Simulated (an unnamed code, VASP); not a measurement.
## InTe in two plane-wave programs

Aim: how closely do two programs agree when they are given the same cell, functional and k mesh? The cell is taken from a series of runs on this material, whose earlier steps may have relaxed, scaled, displaced or heated it; both programs get it as it stands.

Main program and level: unnamed code; plane waves, with VASP 6.6.1 beside it; PBE.

## 1. Set-up

The cell holds 4 atoms: 2 In and 2 Te. Its edges and angles: a = 4.383 Å, b = 4.383 Å, c = 34.500 Å, α = 90.0°, β = 90.0°, γ = 120.0°. Vacuum lies along c.

## 2. VASP: zone-centre phonons, PBE

Second derivatives magnify differences that forces hide, and they need a tight electronic threshold.

Lines of VASP's logs that name or quote its potential files are left out.

INCAR reads:

```
SYSTEM = InTe
PREC = Accurate
ENCUT = 500
EDIFF = 1E-08
NELM = 120
ISMEAR = 0
SIGMA = 0.01
LREAL = .FALSE.
ALGO = Normal
GGA = PE
NBANDS = 25
LORBIT = 11
LWAVE = .FALSE.
LCHARG = .FALSE.
ISIF = 2
IBRION = 8
LASPH = .TRUE.
GGA_COMPAT = .FALSE.
EFERMI = MIDGAP
NELMDL = -8
KPAR = 2
```

POSCAR reads:

```
InTe
1.0
    4.3832393420      0.0000000000      0.0000000000
   -2.1916196710      3.7959966211      0.0000000000
    0.0000000000      0.0000000000     34.5000080000
In Te
2 2
Direct
    0.3333333333      0.6666666667      0.3597463022
    0.3333333333      0.6666666667      0.2779347093
    0.6666666666      0.3333333334      0.3998381146
    0.6666666666      0.3333333334      0.2378428969
```

KPOINTS reads:

```
Automatic mesh
0
Gamma
9 9 1
0 0 0
```

The projector-augmented-wave data sets are In_d and Te (PBE family, release 64).

Command:

```console
$ mpirun -np 2 vasp_std
```

Numbers of over 12 decimals in the logs are rounded to 6 here.

Log:

```text
[banner, memory and clock lines left out]
running    2 mpi-ranks, on    1 nodes
 distrk:  each k-point on    1 cores,    2 groups
 distr:  one band on    1 cores,    1 groups

 POSCAR found type information on POSCAR InTe
 POSCAR found :  2 types and       4 ions
 LDA part: xc-table for (Slater+PW92), standard interpolation
 POSCAR, INCAR and KPOINTS ok, starting setup
 FFT: planning ... GRIDC
 FFT: planning ... GRID_SOFT
 FFT: planning ... GRID
 WAVECAR not read
 entering main loop
       N       E                     dE             d eps       ncg     rms          rms(c)
DAV:   1     0.274067452766E+03    0.27407E+03   -0.13667E+04   680   0.107E+03
DAV:   2     0.122837788311E+02   -0.26178E+03   -0.25782E+03   723   0.271E+02
DAV:   3    -0.120608229829E+02   -0.24345E+02   -0.24248E+02   790   0.108E+02
DAV:   4    -0.129396098955E+02   -0.87879E+00   -0.87835E+00   804   0.249E+01
DAV:   5    -0.129610640314E+02   -0.21454E-01   -0.21454E-01   943   0.360E+00
DAV:   6    -0.129617497700E+02   -0.68574E-03   -0.68574E-03   936   0.505E-01
DAV:   7    -0.129617742351E+02   -0.24465E-04   -0.24465E-04   936   0.940E-02
DAV:   8    -0.129617754198E+02   -0.11847E-05   -0.11844E-05   919   0.186E-02    0.702E+00
DAV:   9    -0.127790815792E+02    0.18269E+00   -0.40213E-01   782   0.765E+00    0.455E+00
DAV:  10    -0.127684124323E+02    0.10669E-01   -0.30340E-01   864   0.390E+00    0.100E+00
DAV:  11    -0.127627512719E+02    0.56612E-02   -0.27460E-02   805   0.182E+00    0.711E-01
DAV:  12    -0.127630791479E+02   -0.32788E-03   -0.42648E-03   797   0.390E-01    0.213E-01
DAV:  13    -0.127633329722E+02   -0.25382E-03   -0.39453E-04   800   0.120E-01    0.504E-02
DAV:  14    -0.127634472994E+02   -0.11433E-03   -0.15510E-04   686   0.601E-02    0.280E-02
[...]
DAV:  23    -0.127637206208E+02   -0.21481E-05   -0.42100E-08   563   0.454E-04    0.137E-04
DAV:  24    -0.127637210738E+02   -0.45301E-06   -0.58513E-09   564   0.368E-04    0.743E-05
DAV:  25    -0.127637216834E+02   -0.60964E-06   -0.47931E-09   479   0.181E-04    0.573E-05
DAV:  26    -0.127637220601E+02   -0.37670E-06   -0.23679E-09   494   0.133E-04    0.902E-05
DAV:  27    -0.127637221840E+02   -0.12388E-06    0.17273E-09   507   0.827E-05    0.236E-05
DAV:  28    -0.127637222123E+02   -0.28310E-07    0.26277E-09   493   0.688E-05    0.235E-05
DAV:  29    -0.127637222238E+02   -0.11474E-07    0.28346E-09   436   0.400E-05    0.199E-05
DAV:  30    -0.127637222277E+02   -0.39054E-08    0.28399E-09   434   0.309E-05
   1 F= -.12763722E+02 E0= -.12763722E+02  d E =0.000000E+00
 Linear response reoptimize wavefunctions to high precision
DAV:   1    -0.127637222288E+02   -0.11260E-08    0.28274E-09   453   0.162E-05
DAV:   2    -0.127637222288E+02   -0.16371E-10    0.28403E-09   351   0.103E-05
DAV:   3    -0.127637222289E+02   -0.49113E-10    0.28487E-09   346   0.672E-06
 Linear response DOF=           4
 Linear response progress:
  Degree of freedom:   1/  4
       N       E                     dE             d eps       ncg     rms          rms(c)
RMM:   1    -0.232104067019E+00   -0.23210E+00   -0.13126E-01  2957   0.411E+00
RMM:   2    -0.234516025889E+00   -0.24120E-02   -0.15201E-02  3401   0.884E-01    0.937E-02
RMM:   3    -0.234544124736E+00   -0.28099E-04   -0.18221E-03  3716   0.285E-01    0.425E-02
RMM:   4    -0.234409734728E+00    0.13439E-03   -0.17138E-04  3843   0.990E-02    0.271E-02
RMM:   5    -0.234379785346E+00    0.29949E-04   -0.26579E-05  3783   0.365E-02    0.548E-03
RMM:   6    -0.234365305272E+00    0.14480E-04   -0.15415E-06  4011   0.143E-02    0.170E-03
RMM:   7    -0.234363240780E+00    0.20645E-05    0.14803E-06  3994   0.511E-03    0.747E-04
RMM:   8    -0.234361064577E+00    0.21762E-05    0.88465E-07  4025   0.238E-03    0.204E-04
RMM:   9    -0.234360983237E+00    0.81340E-07    0.40295E-07  4366   0.105E-03    0.193E-04
RMM:  10    -0.234360933981E+00    0.49256E-07    0.32612E-07  4205   0.547E-04    0.116E-04
RMM:  11    -0.234361092511E+00   -0.15853E-06    0.18272E-07  4158   0.305E-04    0.102E-04
RMM:  12    -0.234361129815E+00   -0.37304E-07    0.13805E-07  4117   0.175E-04    0.453E-05
RMM:  13    -0.234361130628E+00   -0.81381E-09    0.10341E-07  4137   0.108E-04    0.302E-05
RMM:  14    -0.234361107360E+00    0.23268E-07    0.67389E-08  4081   0.695E-05    0.311E-06
RMM:  15    -0.234361116473E+00   -0.91125E-08    0.21424E-08  3780   0.467E-05    0.143E-05
 first order change of Fermi-energy   0.21130E-05
 force on displaced ion       1 direction 1 :  -3.940   0.000   0.000
 Linear response progress:
  Degree of freedom:   2/  4
       N       E                     dE             d eps       ncg     rms          rms(c)
RMM:   1    -0.247405086228E+00   -0.24741E+00   -0.12904E-01   852   0.420E+00
RMM:   2    -0.250145466061E+00   -0.27404E-02   -0.21671E-02   962   0.101E+00    0.122E-01
RMM:   3    -0.249967200341E+00    0.17827E-03   -0.25979E-03  1111   0.360E-01    0.564E-02
RMM:   4    -0.249731209700E+00    0.23599E-03   -0.29150E-04  1117   0.111E-01    0.360E-02
RMM:   5    -0.249581929374E+00    0.14928E-03   -0.48825E-05  1081   0.486E-02    0.100E-02
RMM:   6    -0.249561827627E+00    0.20102E-04   -0.15366E-05  1154   0.208E-02    0.547E-03
RMM:   7    -0.249567171224E+00   -0.53436E-05    0.43946E-08  1148   0.821E-03    0.521E-03
RMM:   8    -0.249571287249E+00   -0.41160E-05    0.80970E-07  1178   0.307E-03    0.517E-03
RMM:   9    -0.249572595400E+00   -0.13082E-05   -0.17688E-08  1119   0.147E-03    0.386E-03
RMM:  10    -0.249584474279E+00   -0.11879E-04    0.71394E-07  1032   0.214E-03    0.478E-03
RMM:  11    -0.249582098712E+00    0.23756E-05   -0.16678E-06  1088   0.100E-03    0.181E-03
RMM:  12    -0.249582887036E+00   -0.78832E-06   -0.19464E-07  1208   0.451E-04    0.248E-03
RMM:  13    -0.249581030920E+00    0.18561E-05   -0.36644E-07  1007   0.428E-04    0.586E-04
RMM:  14    -0.249578846286E+00    0.21846E-05   -0.16315E-07  1034   0.516E-04    0.170E-03
RMM:  15    -0.249579699323E+00   -0.85304E-06    0.18979E-07  1025   0.353E-04    0.918E-04
RMM:  16    -0.249580736025E+00   -0.10367E-05   -0.13672E-07  1051   0.224E-04    0.174E-04
RMM:  17    -0.249581123246E+00   -0.38722E-06    0.12849E-07  1097   0.154E-04    0.161E-04
RMM:  18    -0.249580960868E+00    0.16238E-06    0.83580E-08  1139   0.802E-05    0.894E-05
RMM:  19    -0.249580770077E+00    0.19079E-06   -0.30090E-08  1134   0.658E-05    0.173E-05
RMM:  20    -0.249580737876E+00    0.32200E-07   -0.15271E-08  1161   0.415E-05    0.416E-05
RMM:  21    -0.249580799041E+00   -0.61164E-07   -0.34396E-08  1179   0.382E-05    0.116E-05
RMM:  22    -0.249580805044E+00   -0.60036E-08   -0.10875E-08  1140   0.224E-05    0.964E-06
 first order change of Fermi-energy   0.24200E+00
 force on displaced ion       1 direction 3 :   0.000   0.000  -9.587
 Linear response progress:
  Degree of freedom:   3/  4
       N       E                     dE             d eps       ncg     rms          rms(c)
RMM:   1    -0.472466124044E-01   -0.47247E-01    0.57135E-02  3944   0.102E+00
RMM:   2    -0.454316149754E-01    0.18150E-02    0.66027E-04  3392   0.404E-01    0.940E-02
RMM:   3    -0.460332231532E-01   -0.60161E-03   -0.12293E-03  3893   0.148E-01    0.425E-02
RMM:   4    -0.461372647386E-01   -0.10404E-03   -0.10233E-04  3843   0.558E-02    0.271E-02
RMM:   5    -0.461966154919E-01   -0.59351E-04   -0.12712E-05  3825   0.219E-02    0.720E-03
RMM:   6    -0.461996081801E-01   -0.29927E-05   -0.10790E-06  3857   0.748E-03    0.331E-03
RMM:   7    -0.461958940387E-01    0.37141E-05   -0.69825E-09  3693   0.332E-03    0.630E-04
RMM:   8    -0.461974228632E-01   -0.15288E-05   -0.44622E-07  3938   0.111E-03    0.568E-04
RMM:   9    -0.461974467276E-01   -0.23864E-07    0.23093E-07  4369   0.380E-04    0.653E-04
RMM:  10    -0.461978128883E-01   -0.36616E-06   -0.10149E-08  3793   0.182E-04    0.708E-04
RMM:  11    -0.461977109127E-01    0.10198E-06    0.48500E-08  3449   0.130E-04    0.103E-03
RMM:  12    -0.461977137927E-01   -0.28800E-08   -0.56413E-08  3803   0.730E-05    0.155E-03
 first order change of Fermi-energy  -0.28969E-04
 force on displaced ion       3 direction 1 :  -4.137  -0.001  -0.002
 Linear response progress:
  Degree of freedom:   4/  4
       N       E                     dE             d eps       ncg     rms          rms(c)
RMM:   1    -0.710446802596E-01   -0.71045E-01    0.66271E-02  1139   0.102E+00
RMM:   2    -0.698858640506E-01    0.11588E-02   -0.11144E-05   949   0.395E-01    0.953E-02
RMM:   3    -0.699957543388E-01   -0.10989E-03   -0.73837E-04  1103   0.174E-01    0.492E-02
RMM:   4    -0.699903296272E-01    0.54247E-05   -0.11265E-04  1158   0.529E-02    0.374E-02
RMM:   5    -0.699311641036E-01    0.59166E-04   -0.52942E-05  1102   0.323E-02    0.741E-03
RMM:   6    -0.699250629398E-01    0.61012E-05   -0.10162E-05  1111   0.109E-02    0.774E-03
RMM:   7    -0.699238262193E-01    0.12367E-05   -0.15187E-06  1142   0.349E-03    0.698E-03
RMM:   8    -0.699245157764E-01   -0.68956E-06   -0.62954E-07  1051   0.150E-03    0.505E-03
RMM:   9    -0.699235192444E-01    0.99653E-06   -0.19025E-06  1125   0.211E-03    0.521E-03
RMM:  10    -0.699225476637E-01    0.97158E-06   -0.89111E-08  1004   0.801E-04    0.180E-03
RMM:  11    -0.699225022937E-01    0.45370E-07   -0.88345E-07  1153   0.309E-04    0.222E-03
RMM:  12    -0.699234976157E-01   -0.99532E-06   -0.24060E-07  1100   0.526E-04    0.596E-04
RMM:  13    -0.699250579249E-01   -0.15603E-05   -0.34002E-07  1214   0.611E-04    0.177E-03
RMM:  14    -0.699253305513E-01   -0.27263E-06   -0.87983E-07  1068   0.186E-04    0.754E-04
RMM:  15    -0.699264903619E-01   -0.11598E-05    0.30260E-07  1140   0.452E-04    0.533E-04
RMM:  16    -0.699265419574E-01   -0.51596E-07   -0.86626E-08  1135   0.125E-04    0.246E-04
RMM:  17    -0.699265789693E-01   -0.37012E-07    0.32846E-08  1141   0.141E-04    0.634E-05
RMM:  18    -0.699266067654E-01   -0.27796E-07   -0.93676E-08  1087   0.890E-05    0.108E-04
RMM:  19    -0.699265834795E-01    0.23286E-07    0.20066E-07  1064   0.767E-05    0.482E-05
RMM:  20    -0.699265586143E-01    0.24865E-07    0.65409E-08  1154   0.486E-05    0.626E-05
RMM:  21    -0.699265546802E-01    0.39341E-08   -0.35541E-08  1158   0.301E-05    0.238E-05
 first order change of Fermi-energy  -0.28905E+00
 force on displaced ion       3 direction 3 :  -0.000   0.000  -5.170
 Linear response finished
```

Parts of OUTCAR (step 2):

```text
ion  position               nearest neighbor table
   1  0.333  0.667  0.360-   2 2.82   3 2.88   3 2.88   3 2.88
   2  0.333  0.667  0.278-   1 2.82   4 2.88   4 2.88   4 2.88
   3  0.667  0.333  0.400-   1 2.88   1 2.88   1 2.88
   4  0.667  0.333  0.238-   2 2.88   2 2.88   2 2.88

  LATTYP: Found a hexagonal cell.
 ALAT       =     4.3832393420
 C/A-ratio  =     7.8708930332

 Subroutine GETGRP returns: Found 12 space group operations
 (whereof  6 operations were pure point group operations)

The static configuration has the point symmetry C_3v.
 The point group associated with its full space group is D_3h.

 Found     12 irreducible k-points:

   k-points           NKPTS =     12   k-points in BZ     NKDIM =     12   number of bands    NBANDS=     25

   dimension x,y,z NGX =    32 NGY =   32 NGZ =  252
   dimension x,y,z NGXF=    64 NGYF=   64 NGZF=  504

   ENCUT  =  500.0 eV  36.75 Ry    6.06 a.u.   7.99  7.99 62.90*2*pi/ulx,y,z

   NELECT =      38.0000    total number of electrons

 k-points in reciprocal lattice and weights: Automatic mesh
   0.00000000  0.00000000  0.00000000       0.012
   0.11111111  0.00000000  0.00000000       0.074
   0.22222222 -0.00000000  0.00000000       0.074
   0.33333333  0.00000000  0.00000000       0.074
   0.44444444 -0.00000000  0.00000000       0.074
   0.11111111  0.11111111  0.00000000       0.074
   0.22222222  0.11111111  0.00000000       0.148
   0.33333333  0.11111111  0.00000000       0.148
   0.44444444  0.11111111  0.00000000       0.074
   0.22222222  0.22222222  0.00000000       0.074
   0.33333333  0.22222222  0.00000000       0.148
   0.33333333  0.33333333  0.00000000       0.025

 average (electrostatic) potential at core
       1-103.8224       2-103.8224       3 -96.6704       4 -96.6704

  Total        0.0019533      0.0019533      0.0166856      0.0000000      0.0000000      0.0000000
  in kB        0.0054519      0.0054519      0.0465707      0.0000000      0.0000000      0.0000000
  external PRESSURE =       0.0191581 kB  Pullay stress =       0.0000000 kB

  energy-cutoff  :      500.00
  volume of cell :      574.04
      direct lattice vectors                 reciprocal lattice vectors
     4.383239342  0.000000000  0.000000000     0.228141774  0.131717715  0.000000000
    -2.191619671  3.795996621  0.000000000     0.000000000  0.263435429  0.000000000
     0.000000000  0.000000000 34.500008000     0.000000000  0.000000000  0.028985501

 POSITION                                       TOTAL-FORCE (eV/Angst)
 -----------------------------------------------------------------------------------
     -0.00000      2.53066     12.41125         0.000000     -0.000000     -0.010728
     -0.00000      2.53066      9.58875         0.000000     -0.000000      0.010728
      2.19162      1.26533     13.79442        -0.000000      0.000000      0.012261
      2.19162      1.26533      8.20558        -0.000000      0.000000     -0.012261
 -----------------------------------------------------------------------------------
    total drift:                                0.000001     -0.000001     -0.000010

 Eigenvectors and eigenvalues of the dynamical matrix
 ----------------------------------------------------

   1 f  =    5.824191 THz    36.594473 2PiTHz  194.274111 cm-1    24.086909 meV
             X         Y         Z           dx          dy          dz
     -0.000000  2.530664 12.411250     0.000000    0.000000   -0.652776
     -0.000000  2.530664  9.588750     0.000000    0.000000    0.652776
      2.191620  1.265332 13.794418    -0.000000   -0.000000    0.271815
      2.191620  1.265332  8.205582    -0.000000   -0.000000   -0.271815

   2 f  =    4.581495 THz    28.786384 2PiTHz  152.822232 cm-1    18.947533 meV
             X         Y         Z           dx          dy          dz
     -0.000000  2.530664 12.411250     0.000000   -0.000000   -0.513310
     -0.000000  2.530664  9.588750     0.000000   -0.000000   -0.513310
      2.191620  1.265332 13.794418    -0.000000    0.000000    0.486326
      2.191620  1.265332  8.205582    -0.000000    0.000000    0.486326

   3 f  =    4.048835 THz    25.439581 2PiTHz  135.054602 cm-1    16.744629 meV
             X         Y         Z           dx          dy          dz
     -0.000000  2.530664 12.411250    -0.000003   -0.511567    0.000000
     -0.000000  2.530664  9.588750    -0.000003   -0.511567    0.000000
      2.191620  1.265332 13.794418     0.000003    0.488159    0.000000
      2.191620  1.265332  8.205582     0.000003    0.488159   -0.000000

   4 f  =    4.048835 THz    25.439581 2PiTHz  135.054602 cm-1    16.744629 meV
             X         Y         Z           dx          dy          dz
     -0.000000  2.530664 12.411250    -0.511567    0.000003   -0.000000
     -0.000000  2.530664  9.588750    -0.511567    0.000003   -0.000000
      2.191620  1.265332 13.794418     0.488159   -0.000003    0.000000
      2.191620  1.265332  8.205582     0.488159   -0.000003    0.000000

   5 f  =    3.916436 THz    24.607693 2PiTHz  130.638243 cm-1    16.197071 meV
             X         Y         Z           dx          dy          dz
     -0.000000  2.530664 12.411250     0.000001   -0.502740    0.000000
     -0.000000  2.530664  9.588750    -0.000001    0.502740    0.000000
      2.191620  1.265332 13.794418    -0.000001    0.497244   -0.000000
      2.191620  1.265332  8.205582     0.000001   -0.497244    0.000000

   6 f  =    3.916436 THz    24.607693 2PiTHz  130.638243 cm-1    16.197071 meV
             X         Y         Z           dx          dy          dz
     -0.000000  2.530664 12.411250     0.502740    0.000001   -0.000000
     -0.000000  2.530664  9.588750    -0.502740   -0.000001   -0.000000
      2.191620  1.265332 13.794418    -0.497244   -0.000001    0.000000
      2.191620  1.265332  8.205582     0.497244    0.000001    0.000000

   7 f  =    2.388833 THz    15.009480 2PiTHz   79.682889 cm-1     9.879415 meV
             X         Y         Z           dx          dy          dz
     -0.000000  2.530664 12.411250     0.000000   -0.000000    0.271815
     -0.000000  2.530664  9.588750    -0.000000    0.000000   -0.271815
      2.191620  1.265332 13.794418     0.000000   -0.000000    0.652776
      2.191620  1.265332  8.205582    -0.000000    0.000000   -0.652776

   8 f  =    0.944002 THz     5.931342 2PiTHz   31.488530 cm-1     3.904078 meV
             X         Y         Z           dx          dy          dz
     -0.000000  2.530664 12.411250     0.000004   -0.497244   -0.000000
     -0.000000  2.530664  9.588750    -0.000004    0.497244   -0.000000
      2.191620  1.265332 13.794418     0.000004   -0.502740   -0.000000
      2.191620  1.265332  8.205582    -0.000004    0.502740   -0.000000

   9 f  =    0.944002 THz     5.931342 2PiTHz   31.488530 cm-1     3.904078 meV
             X         Y         Z           dx          dy          dz
     -0.000000  2.530664 12.411250    -0.497244   -0.000004    0.000000
     -0.000000  2.530664  9.588750     0.497244    0.000004    0.000000
      2.191620  1.265332 13.794418    -0.502740   -0.000004    0.000000
      2.191620  1.265332  8.205582     0.502740    0.000004    0.000000

  10 f/i=    0.002818 THz     0.017705 2PiTHz    0.093992 cm-1     0.011654 meV
             X         Y         Z           dx          dy          dz
     -0.000000  2.530664 12.411250     0.000000   -0.000000    0.486326
     -0.000000  2.530664  9.588750     0.000000   -0.000000    0.486326
      2.191620  1.265332 13.794418     0.000000   -0.000000    0.513310
      2.191620  1.265332  8.205582     0.000000   -0.000000    0.513310

  11 f/i=    0.011986 THz     0.075312 2PiTHz    0.399817 cm-1     0.049571 meV
             X         Y         Z           dx          dy          dz
     -0.000000  2.530664 12.411250    -0.486795   -0.036467    0.000000
     -0.000000  2.530664  9.588750    -0.486795   -0.036467    0.000000
      2.191620  1.265332 13.794418    -0.510138   -0.038216    0.000000
      2.191620  1.265332  8.205582    -0.510138   -0.038216    0.000000

  12 f/i=    0.011986 THz     0.075312 2PiTHz    0.399817 cm-1     0.049571 meV
             X         Y         Z           dx          dy          dz
     -0.000000  2.530664 12.411250     0.036467   -0.486795   -0.000000
     -0.000000  2.530664  9.588750     0.036467   -0.486795   -0.000000
      2.191620  1.265332 13.794418     0.038216   -0.510138   -0.000000
      2.191620  1.265332  8.205582     0.038216   -0.510138   -0.000000

 ELASTIC MODULI CONTR FROM IONIC RELAXATION (kBar)
 Direction    XX          YY          ZZ          XY          YZ          ZX
 --------------------------------------------------------------------------------
 XX         -55.3939    -23.6975    -42.2657     -0.0000     -0.0000     -0.0000
 YY         -23.6975    -55.3939    -42.2657      0.0000     -0.0000     -0.0000
 ZZ         -42.2657    -42.2657   -160.0804     -0.0000      0.0000     -0.0000
 XY          -0.0000      0.0000     -0.0000    -15.8482     -0.0000     -0.0000
 YZ          -0.0000      0.0000      0.0000     -0.0000    -41.0547      0.0000
 ZX          -0.0000     -0.0000     -0.0000     -0.0000      0.0000    -80.6148
 --------------------------------------------------------------------------------
```

(Part 1 of 2 ends here.)

[Lines on the potential files, build, host, timing and source positions are cut from VASP's logs without a mark.]

[Logs are printed without paths, hosts, clocks, repeated set-up lines and the standing remarks that a program may print on its own settings, such as how far it seeks lower states.]

[Hosts, paths, dates, database ids (printed as entryN), source tags and the programs' standing remarks are cut or masked in the printed files.]

[VASP runs that did not converge can be left out without a line of their own.]
